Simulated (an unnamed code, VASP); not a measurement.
## One calculation of WAu, two programs

Contents of INCAR:

```
SYSTEM = WAu
  ALGO = Normal
  EDIFF = 1E-6
  EDIFFG = -0.01
  ENCUT = 600
  GGA = RE
  IBRION = 2
  ISIF = 3
  ISMEAR = -1
  LASPH = .True.
  LCHARG = .False.
  LREAL = .False.
  LWAVE = .False.
  NELM = 100
  NSW = 40
  PREC = Accurate
  SIGMA = 0.05
```

File KPOINTS:

```
k-points
0
Gamma
  8 8 8
  0 0 0
```

The input POSCAR:

```
WAu
1.0
    0.0000000000      2.7479792600      2.7479792600
    2.7479792600      0.0000000000      2.7479792600
    2.7479792600      2.7479792600      0.0000000000
W Au
1 1
Direct
    0.0000000000      0.0000000000      0.0000000000
    0.7500000000      0.7500000000      0.7500000000
```

input.yaml

```yaml
crystal:
  lattice:
    - [0.0, 2.74797926, 2.74797926]
    - [2.74797926, 0.0, 2.74797926]
    - [2.74797926, 2.74797926, 0.0]
  atoms:
    - { symbol: W, position: [0.0, 0.0, 0.0] }
    - { symbol: Au, position: [0.75, 0.75, 0.75] }
hamiltonian:
  xc: revpbe
  pseudopotentials: { kind: paw }
kpoints:
  mp_grid: { grid: [8, 8, 8] }
scf:
  occupations: { method: fermi_dirac, width: 0.05 }
output:
  forces: true
  stress: true
  eigenvalues: true
relax:
  f_tol: 0.01
  max_steps: 40
  cell: { stress_tol: 0.05 }
```

The cell was built by a generator and needn't be a form met in nature.

Alike in both runs: task relaxation of cell and atoms; functional revPBE; k mesh 8 × 8 × 8; occupations fermi-dirac, width 0.05 eV; no spin polarisation.

|  | VASP | unnamed code |
| --- | --- | --- |
| version | VASP 6.6.1 | unnamed code |
| potentials or method | VASP PAW PBE potentials, release 64 (W_sv, Au) | unnamed-code PAW |
| plane-wave cutoff (eV) | 600 | 420 |
| valence electrons in the cell | 25 | 33 |

|  | VASP | unnamed code | unnamed code less VASP |
| --- | --- | --- | --- |
| gap on the k mesh at the Fermi level, each at its own relaxed structure (eV) | none | none | - |
| relaxed volume (Å³/atom) | 24.96 | 24.95 | -0.009 |
| relaxed cell length with the largest relative difference (Å) | 4.133 | 4.132 | -0.0005 |
| energy change over the relaxation (meV/atom) | -385 | -381 | +4.0 |

A gap of «none» marks a metal or a gap that the smearing closes. The two sets of potentials don't hold the same shells in valence.

Caveats: the volume moved by over 15 %; the PAW data sets were made with another functional, which shifts forces and pressure a little (VASP); the plane-wave basis is chosen anew once the cell has moved, so the energies of steps on either side of that aren't comparable (unnamed code); the PAW data sets come from PBE, with cores solved anew for the run's functional, which leaves a small shift of forces and pressure (unnamed code). Spin-orbit coupling is left out, which matters for the levels of Au, W.

How long it took:

- unnamed code: 8.7 s of wall time on 2 threads of an Arm Neoverse V2, started by `dft run input.yaml --threads 2 --pin off --max-ram 5632MiB --backend cpu --events-out ev --progress --plain --runs-dir out`.

Each run was timed once on a host shared with other jobs, which can slow it. The unnamed code's time covers its whole relaxation, of 6 steps. The unnamed code was a development build. These times show the scale of the cost.
